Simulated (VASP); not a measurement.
Given:

```
CELL_PARAMETERS angstrom
      4.32526     0.00000     0.00000
      0.00000     4.32526     0.00000
      0.00000     0.00000     4.32526
ATOMIC_POSITIONS crystal
  Cs 0.00000 0.00000 0.00000
  Br 0.50000 0.50000 0.50000
```

All values below come from r2SCAN meta-GGA, VASP's PBE PAW potentials (set 64) (plane waves; VASP). Run with 400 eV cut-off, 7×7×7 Γ-centred mesh, tetrahedra with Blöchl corrections, potentials Cs_sv Br.

Unless said otherwise, spin-orbit coupling is left out, though it shifts the bands of the heavy elements here.

**Question.** Tabulate the total density of states (states/eV per cell) against energy (eV; zero at the valence-band maximum or, without a gap, the Fermi level).

**Answer.** 
```
E (eV) | DOS (states/eV)
    -9.94 |  0.00
    -9.22 |  0.00
    -8.38 |  0.00
    -7.66 |  0.00
    -6.82 | ############################## 7.85
    -6.10 |  0.00
    -5.26 |  0.00
    -4.54 |  0.00
    -3.70 |  0.00
    -2.98 |  0.00
    -2.14 |  0.00
    -1.42 |  0.00
    -0.58 | ################## 4.62
     0.14 |  0.00
     0.86 |  0.00
     1.70 |  0.00
     2.42 |  0.00
     3.26 |  0.00
     3.98 |  0.00
     4.82 |  0.00
     5.54 |  0.10
     6.38 | ########### 2.95
     7.10 | ########### 2.83
     7.94 | ################ 4.28
     8.66 | ######### 2.23
```
The rows are values at single energies, not averages over the steps between them, so they don't add up to the electron count. Within 2 eV below the valence-band maximum the largest weight inside VASP's projection spheres is Br p.

The structure was generated: CsBr was put into the CsCl type (Pm-3m), which is its known phase at ambient conditions. It was relaxed first, which changed the volume by -24 %.
